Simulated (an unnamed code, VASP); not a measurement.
## Cross-check of Hf (Hf strained to the junction's net) between VASP and the unnamed code

One calculation is typed for both programs; each brings its own data sets. How far apart do they land? The structure shown is the end of the unnamed-code relaxation below.

Method: plane waves, with VASP 6.6.1 beside it; PBE, in the unnamed code.

## 1. Set-up

The structure is hexagonal, space group P6_3/mmc (No. 194). Conventional cell: a = 3.111 Å, b = 3.111 Å, c = 5.181 Å, α = 90.00°, β = 90.00°, γ = 120.00°. Nearest to Hf lie 12 Hf at 3.11 to 3.15 Å.

## 2. The unnamed code: relaxation, PBE

The unnamed code runs on its default PAW (the set named soft_2) files.

This run makes the geometry at which the two programs are then compared.

The input, input.yaml:

```yaml
crystal:
  lattice:
    - [3.111, 0.0, 0.0]
    - [-1.5555, 2.6942050312, 0.0]
    - [0.0, 0.0, 5.1483171875]
  atoms:
    - { symbol: Hf, position: [0.0, 0.0, 0.0] }
    - { symbol: Hf, position: [0.3333333333, 0.6666666667, 0.5] }
kpoints:
  mp_grid: { grid: [12, 12, 6] }
scf:
  occupations: { method: fermi_dirac, width: 0.1 }
  max_iter: 150
hamiltonian:
  xc: pbe
relax:
  f_tol: 0.01
  max_steps: 40
  cell: { fix: [a, b, angles] }
```

Command:

```console
> dft run input.yaml --threads 4 --pin off --max-ram 12288MiB --backend cpu --events-out ev --progress --plain --runs-dir out
```

Numbers of over 12 decimals in the logs are rounded to 6 here.

The program printed:

```text
Engine: dft, x86_64-unknown-linux-gnu
Pseudopotentials: kind: paw
Pseudopotential: Hf, paw, valence charge 26, recommended cutoff 420 eV (normal), Hf.paw
Functional definition: PBE
  parameter kappa = 0.804
  parameter beta = 0.066725
  exchange = pbe_x(kappa = kappa, mu = beta*pi^2/3)
  correlation = pbe_c(beta = beta)
Crystal: 2 atoms, lattice volume = 43.152 Å³
Basis set: ecut = 420 eV, 833 PW (Γ), exchange–correlation on 48×48×72 points (8 copies of the dense FFT grid, shifted against one another)
Bands: 32, of which v1, the nominal top of the filled ones, is band 26 counted from 1 (25 counted from 0)
Symmetry: 24 space group operations
Space group: P63/mmc (ITA 194), of the structure as read, at distance tolerance 3.5e-5 Å
k-points: 76 of 864
Non-local potential: Hf, projectors of the file, l = 0: 3, l = 1: 2, l = 2: 2, l = 3: 3
PAW form: soft (Blöchl's): semilocal exchange-correlation on the pseudo side does not see the compensation charge
PAW one-centre angular grid: Hf, 590 points (default); XC on 64 Gauss nodes
Initial density: superposition of atomic densities (neutral atoms: chi_scale 0, normalization atom), corrected by the library's trained network
Initial wavefunctions: pseudopotential atomic-orbital guess
Functional: x = pbe(κ = 0.804, μ = 0.219515), c = pbe(β = 0.066725)
SCF iter   1: F=—  HF=-31442.698795 eV  |F-HF|=—  |Δ(HF+E_count)|=         —  Δρ=3.03e-3  dr2=1.90e-3  ethr=1.77e-3  ⟨swp⟩=4.4  Hψ=8015  notcnv=0
preconditioner: auto → Kerker (q_TF=auto, 2.814 Å⁻¹)  [metal: Δε(μ)=0.076 eV  Ē_g=17.583 eV  σ=0.100 eV  W_gap=0.19  n_scr=22 (ndim 8)  ℏωp=39.2 eV  f_vac=0.000  D(μ)=1.65/eV (n_scr^D=10)]
SCF iter   2: F=—  HF=-31442.698914 eV  |F-HF|=—  |Δ(HF+E_count)|=   1.18e-4  Δρ=1.90e-3  dr2=8.26e-4  ethr=3.65e-6  ⟨swp⟩=2.1  Hψ=3818  notcnv=0
SCF iter   3: F=—  HF=-31442.699135 eV  |F-HF|=—  |Δ(HF+E_count)|=   2.21e-4  Δρ=3.91e-4  dr2=6.26e-5  ethr=1.59e-6  ⟨swp⟩=2.0  Hψ=3807  notcnv=0
SCF iter   4: F=—  HF=-31442.699060 eV  |F-HF|=—  |Δ(HF+E_count)|=   7.53e-5  Δρ=2.19e-4  dr2=1.11e-5  ethr=1.20e-7  ⟨swp⟩=2.0  Hψ=4408  notcnv=0
SCF iter   5: F=—  HF=-31442.699088 eV  |F-HF|=—  |Δ(HF+E_count)|=   2.88e-5  Δρ=4.42e-5  dr2=3.94e-7  ethr=2.14e-8  ⟨swp⟩=2.0  Hψ=2821  notcnv=0
SCF iter   6: F=-31442.699089 eV  HF=-31442.699089 eV  |F-HF|=7.28e-11  |Δ(HF+E_count)|=   3.49e-7  Δρ=1.38e-5  dr2=4.37e-8  ethr=1.92e-10  ⟨swp⟩=5.0  Hψ=9900  notcnv=0
SCF 1 converged in 6 iterations: F = -31442.699089 eV  dr2 = 4.37e-8
  greatest PAW one-centre occupation: 0.998 electrons in one spin orbital (limit 2), on the Hf atom at site 1 (counted from 0), in its partial waves of l = 0
relax step   1: F+E_penalty+E_count = -31442.69908885 eV  Δ(F+E_penalty+E_count) = +0.000e0 eV  max|allowed force component| = 1.480e-16 eV/Å  Δτ_max = 0.0000 Å  P = +5.020 GPa  Ω = 43.152 Å³  fix = [a, b, alpha, beta, gamma]  reactions: a +6.898, b +6.898 GPa  (6 SCF iters, dr2 threshold 1.00e-7 eV, accepted)
[...]
relax step   2: F+E_penalty+E_count = -31442.69922153 eV  Δ(F+E_penalty+E_count) = -1.327e-4 eV  max|allowed force component| = 1.527e-16 eV/Å  Δτ_max = 0.0000 Å  P = +3.629 GPa  Ω = 43.657 Å³  energy of the carried Pulay correction = -1.497e-4 eV  fix = [a, b, alpha, beta, gamma]  reactions: a +5.969, b +5.969 GPa  (5 SCF iters, dr2 threshold 2.00e-7 eV, accepted)
[...]
relax step   3: F+E_penalty+E_count = -31442.70006558 eV  Δ(F+E_penalty+E_count) = -8.440e-4 eV  max|allowed force component| = 1.897e-16 eV/Å  Δτ_max = 0.0000 Å  P = +4.249 GPa  Ω = 43.427 Å³  energy of the carried Pulay correction = -8.188e-5 eV  fix = [a, b, alpha, beta, gamma]  reactions: a +6.386, b +6.386 GPa  (4 SCF iters, dr2 threshold 2.00e-7 eV, accepted)
[...]
relax step   4: F+E_penalty+E_count = -31442.70014324 eV  Δ(F+E_penalty+E_count) = -7.766e-5 eV  max|allowed force component| = 1.388e-16 eV/Å  Δτ_max = 0.0000 Å  P = +4.249 GPa  Ω = 43.427 Å³  fix = [a, b, alpha, beta, gamma]  reactions: a +6.386, b +6.386 GPa  stress off target by 2.35e-2 GPa on what of the cell is left free  SCF on the basis re-selected at this cell (its energy is not comparable with the rows above)  (7 SCF iters)
basis re-selected at this cell: Δ(F+E_penalty+E_count) = -7.766e-5 eV, ΔP = +0.000 GPa vs the last step (what re-selecting the basis moved, of the pressure what is left beyond the Pulay correction that the steps carried, after the strain that the cell walked since its last selection, with what the two solves' SCF thresholds leave and, on support functions, any second-order correction that the steps lacked; it is no m [...]
SCF converged after 7 iterations
Free energy (F): -31442.700143 eV
Harris-Foulkes:  -31442.700143 eV  (|F-HF|=7.28e-12)
Internal energy: -31442.641375 eV  (E = F + TS)
E sigma→0 (E₀):  -31442.670759 eV
Entropy (-TS):   -0.058768 eV (-29.384 meV/atom)
Fermi energy:    20.527431 eV
--- Per-component energies (eV) ---
  E_band       = 110.536867
  E_kinetic    = 851.156554
  E_local      = -9981.344323  (includes V_loc(G=0)·N_el)
  E_nonlocal   = -2488.403413
  E_hartree    = 4710.273908
  E_xc         = -601.256710
  E_vxc        = -533.755221  (∫ρ·V_xc dr)
  E_paw        = -13856.266406  (= ΣΔE_a)
  E_vpaw       = 2842.335457  (= ΣTr[D̂ρ^β])
  E_aug_tail   = -0.000002  (compensation charges beyond the density's cutoff)
  E_ewald      = -10076.800984
  E_smearing   = -0.058768  (= −TS)
  E_closure    = -0.000000  (closes the sum)
  Σ components = -31442.700143   (vs F -31442.700143, Δ=0.00e0)
--- Forces (eV/Å), atoms counted from 1 ---
  atom   1  Hf    -0.00000000    -0.00000000     0.00000000
  atom   2  Hf    -0.00000000     0.00000000     0.00000000
  max |Σ_I F_I| component: 7.40e-17 eV/Å
--- Stress (GPa, compression-positive) ---
        6.385957       0.000000       0.000000
       -0.000000       6.385957       0.000000
        0.000000       0.000000      -0.023504
  P = ⅓ Tr σ = 4.2495 GPa (42.495 kbar)
--- Relaxed structure (3 steps of the walk, 3 accepted, 1 SCFs on fresh bases) ---
  F+E_penalty+E_count = -31442.70014324 eV   max|allowed force component| = 1.388e-16 eV/Å   (the final SCF, on the basis selected at the relaxed cell)
  cell:  # Å, volume = 43.4274 Å³
    - [3.111000, 0, 0.0]
    - [-1.555500, 2.694205, 0.0]
    - [0.0, 0.0, 5.181234]
  atoms:
    - { symbol: Hf, position: [9.251858539620023e-18, -5.088522196306341e-17, 0.0] }
    - { symbol: Hf, position: [0.333333, 0.666667, 0.500000] }
```

The job ended after 19 s (4 threads of AMD EPYC 7571, shared host; peak memory 0.47 GiB).

The column dr2 measures how far the density is from self-consistency, as an energy; F and HF (Harris–Foulkes) agree once it is small.

## 3. VASP: single point, PBE

The same cell, functional, mesh and smearing now go to VASP, with its own data sets.

Lines of VASP's logs that name or quote its potential files are left out.

The input, INCAR:

```
SYSTEM = Hf
PREC = Accurate
ENCUT = 500
EDIFF = 1E-06
NELM = 120
ISMEAR = -1
SIGMA = 0.1
LREAL = .FALSE.
ALGO = Normal
GGA = PE
NBANDS = 16
LASPH = .TRUE.
LORBIT = 11
LWAVE = .FALSE.
LCHARG = .FALSE.
ISIF = 2
GGA_COMPAT = .FALSE.
KPAR = 2
```

The input, POSCAR:

```
Hf
1.0
    3.1110000000      0.0000000000      0.0000000000
   -1.5555000000      2.6942050312      0.0000000000
    0.0000000000      0.0000000000      5.1812338373
Hf
2
Direct
    0.0000000000      1.0000000000      0.0000000000
    0.3333333334      0.6666666666      0.5000000000
```

The input, KPOINTS:

```
Automatic mesh
0
Gamma
12 12 6
0 0 0
```

The projector-augmented-wave data sets are Hf_pv (PBE family, release 64).

Command:

```console
> mpirun -np 2 vasp_std
```

The program printed:

```text
[banner, memory and clock lines left out]
running    2 mpi-ranks, on    1 nodes
 distrk:  each k-point on    1 cores,    2 groups
 distr:  one band on    1 cores,    1 groups

 POSCAR found type information on POSCAR Hf
 POSCAR found :  1 types and       2 ions
 LDA part: xc-table for (Slater+PW92), standard interpolation
 POSCAR, INCAR and KPOINTS ok, starting setup
 FFT: planning ... GRIDC
 FFT: planning ... GRID_SOFT
 FFT: planning ... GRID
 WAVECAR not read
 entering main loop
       N       E                     dE             d eps       ncg     rms          rms(c)
DAV:   1     0.487445738334E+02    0.48745E+02   -0.11140E+04  2432   0.115E+03
DAV:   2    -0.188839371559E+02   -0.67629E+02   -0.66182E+02  3248   0.252E+02
DAV:   3    -0.204839276724E+02   -0.16000E+01   -0.15946E+01  3248   0.269E+01
DAV:   4    -0.204958038207E+02   -0.11876E-01   -0.11874E-01  2936   0.286E+00
DAV:   5    -0.204959564781E+02   -0.15266E-03   -0.15265E-03  3248   0.266E-01    0.661E+01
DAV:   6    -0.200084875238E+02    0.48747E+00   -0.45069E-01  2872   0.464E+00    0.392E+01
DAV:   7    -0.198380565372E+02    0.17043E+00   -0.76726E-01  2936   0.581E+00    0.184E+00
DAV:   8    -0.198287194853E+02    0.93371E-02   -0.48701E-02  2832   0.153E+00    0.349E-01
DAV:   9    -0.198288289607E+02   -0.10948E-03   -0.10444E-03  3368   0.239E-01    0.191E-01
DAV:  10    -0.198288167010E+02    0.12260E-04   -0.50867E-05  2848   0.516E-02    0.225E-01
DAV:  11    -0.198288208320E+02   -0.41310E-05   -0.59580E-06  3096   0.189E-02    0.358E-03
DAV:  12    -0.198288208154E+02    0.16564E-07   -0.32681E-07  1728   0.425E-03
   1 F= -.19828821E+02 E0= -.19799402E+02  d E =-.588374E-01
```

OUTCAR, selected parts (step 3):

```text
ion  position               nearest neighbor table
   1  0.000  0.000  0.000-   2 3.15   2 3.15   2 3.15   2 3.15   2 3.15   2 3.15
   2  0.333  0.667  0.500-   1 3.15   1 3.15   1 3.15   1 3.15   1 3.15   1 3.15

  LATTYP: Found a hexagonal cell.
 ALAT       =     3.1110000000
 C/A-ratio  =     1.6654560711

 Subroutine GETGRP returns: Found 24 space group operations
 (whereof 12 operations were pure point group operations)

The static configuration has the point symmetry D_3h.
 The point group associated with its full space group is D_6h.

 Found     76 irreducible k-points:

   k-points           NKPTS =     76   k-points in BZ     NKDIM =     76   number of bands    NBANDS=     16

   dimension x,y,z NGX =    24 NGY =   24 NGZ =   40
   dimension x,y,z NGXF=    48 NGYF=   48 NGZF=   80

   ENCUT  =  500.0 eV  36.75 Ry    6.06 a.u.   5.67  5.67  9.45*2*pi/ulx,y,z

   NELECT =      20.0000    total number of electrons

 k-points in reciprocal lattice and weights: Automatic mesh
   0.00000000  0.00000000  0.00000000       0.001
   0.08333333 -0.00000000  0.00000000       0.007
   0.16666667 -0.00000000  0.00000000       0.007
   0.25000000 -0.00000000  0.00000000       0.007
   0.33333333 -0.00000000  0.00000000       0.007
   0.41666667 -0.00000000  0.00000000       0.007
   0.50000000 -0.00000000  0.00000000       0.003
   0.08333333  0.08333333  0.00000000       0.007
   0.16666667  0.08333333  0.00000000       0.014
[...]
0.33333333  0.25000000  0.50000000       0.014
   0.33333333  0.33333333  0.50000000       0.002

 average (electrostatic) potential at core
       1 -37.0589       2 -37.0589

 E-fermi :   5.0886

 k-point     1 :       0.0000    0.0000    0.0000
  band No.  band energies     occupation
    ...
      4     -24.9976      2.00000
      5     -24.9309      2.00000
      6     -24.9309      2.00000
      7      -2.3559      2.00000
      8       1.1903      2.00000
      9       5.4546      0.05016
     10       6.0997      0.00008
     11       6.4253      0.00000
     12       6.4253      0.00000
     13       7.1441      0.00000
    ...

 k-point     2 :       0.0833   -0.0000    0.0000
  band No.  band energies     occupation
    ...
      4     -25.0038      2.00000
      5     -24.9833      2.00000
      6     -24.9389      2.00000
      7      -2.1294      2.00000
      8       1.4249      2.00000
      9       5.2007      0.49165
     10       5.7743      0.00210
     11       6.6019      0.00000
     12       6.6413      0.00000
     13       6.9026      0.00000
    ...

 k-point     3 :       0.1667   -0.0000    0.0000
  band No.  band energies     occupation
    ...
      6     -24.9618      2.00000
      7      -1.4872      2.00000
      8       2.0495      2.00000
      9       4.5891      1.98655
     10       5.1452      0.72421
     11       6.2500      0.00002
     12       7.1383      0.00000
     13       7.2658      0.00000
     14       7.2769      0.00000
     15       7.5663      0.00000
    ...

  Total        1.6208434      1.6208434     -0.1431124      0.0000000      0.0000000      0.0000000
  in kB       59.7981572     59.7981572     -5.2798779      0.0000000      0.0000000      0.0000000
  external PRESSURE =      38.1054788 kB  Pullay stress =       0.0000000 kB

  energy-cutoff  :      500.00
  volume of cell :       43.43
      direct lattice vectors                 reciprocal lattice vectors
     3.111000000  0.000000000  0.000000000     0.321440051  0.185583500  0.000000000
    -1.555500000  2.694205031  0.000000000     0.000000000  0.371167000  0.000000000
     0.000000000  0.000000000  5.181233837     0.000000000  0.000000000  0.193004221

 POSITION                                       TOTAL-FORCE (eV/Angst)
 -----------------------------------------------------------------------------------
      0.00000      0.00000      0.00000         0.000000      0.000000      0.000000
      0.00000      1.79614      2.59062        -0.000000      0.000000      0.000000
 -----------------------------------------------------------------------------------
    total drift:                               -0.000000      0.000000      0.000000

  FREE ENERGIE OF THE ION-ELECTRON SYSTEM (eV)
  ---------------------------------------------------
  free  energy   TOTEN  =       -19.8288208154 eV

  energy  without entropy=      -19.7699834635  energy(sigma->0) =      -19.79940214

 total charge
# of ion       s       p       d       tot
------------------------------------------
    1        0.400   6.397   1.590   8.387
    2        0.400   6.397   1.590   8.387
--------------------------------------------------
tot          0.800  12.793   3.180  16.774

[... 3 further parts left out ...]
```

The run ends at a pressure of 3.81 GPa.

## 4. Comparison

Known differences besides the potentials themselves: the data sets hold 52 valence electrons in the unnamed code (on its default PAW (the set named soft_2) files) and 20 in VASP; the cutoff is 420 eV in the unnamed code and 500 eV in VASP; the unnamed code's pressure holds a Pulay correction, VASP's none. Total energies have different zeros and are not compared.

The two programs side by side:

```tsv
quantity	unnamed code	VASP	difference
pressure (GPa)	4.25	3.81	+0.44
```

## 5. Results

```yaml
difference_in_pressure_single_point_pbe: 0.44 GPa
```

**Reading.** The difference in pressure is 0.44 GPa (single point, PBE), within the 1 GPa picked in this series as the mark of a large difference. The data sets hold unlike numbers of valence electrons (52 in the unnamed code and 20 in VASP), so part of the differences may come from the potentials. How closely two codes agree says nothing of how well the functional describes the real material.

[Lines on the potential files, build, host, timing and source positions are cut from VASP's logs without a mark.]

[Logs are printed without paths, hosts, clocks, repeated set-up lines and the standing remarks that a program may print on its own settings, such as how far it seeks lower states.]

[Hosts, paths, dates, database ids (printed as entryN), source tags and the programs' standing remarks are cut or masked in the printed files.]

[VASP runs that did not converge can be left out without a line of their own.]
